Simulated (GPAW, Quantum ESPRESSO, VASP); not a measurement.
## SrAg₃Pd₂ (P6/mmm, 6 atoms in the cell) computed with different codes at matched settings

Self-consistent single point, at a second geometry (lattice scaled by 0.98). First geometry:

```xyz
6
Lattice="5.5486 0.0000 0.0000 -2.7743 4.8052 0.0000 0.0000 0.0000 4.5562" Properties=species:S:1:pos:R:3 pbc="T T T"
Sr     0.0000     0.0000     0.0000
Ag     2.7743     0.0000     2.2781
Ag     1.3871     2.4026     2.2781
Ag    -1.3871     2.4026     2.2781
Pd     0.0000     3.2035     0.0000
Pd     2.7743     1.6017     0.0000
```

Shared settings, as Quantum ESPRESSO writes them: occupations = smearing; smearing = gauss; degauss = 0.0147 Ry; K_POINTS = automatic 6 6 6 0 0 0. Potentials and cutoffs stand in the table.

```tsv
code	model	ΔF from the first geometry (meV/atom)	pressure (GPa)	cutoff
Quantum ESPRESSO	PBEsol, GBRV 1.5 ultrasoft (PBESOL) pseudopotentials	-0.4	2.23	40 Ry
GPAW	PBEsol, GPAW PAW datasets PBEsol (made by gpaw-setup)	-0.8	2.97	550 eV
VASP	PBEsol, VASP's PBE PAW potentials (set 64)	-2.2	2.57	300 eV
```

For Quantum ESPRESSO (by 0.8 GPa) the energy change implies a higher mean pressure, against the two pressures, than for the other programs: a sign of finite-basis (Pulay) stress.

On Quantum ESPRESSO's run: spin polarisation is off.

The spread over the programs that give each value: ΔF from the first geometry within 1.8 meV/atom; pressure within 0.74 GPa.

VASP's run is marked for a possible Pulay error in its stress at this cutoff; no cutoff test was made.

The starting cell comes from a database of computed structures (which also holds hypothetical and non-ambient phases and stackings), without a prior relaxation at this level. For this run, on top of that: lattice scaled by 0.98.

Left out of this page: unnamed code, ABINIT, Elk, FLEUR and SIESTA (not drawn, or without a comparable value).
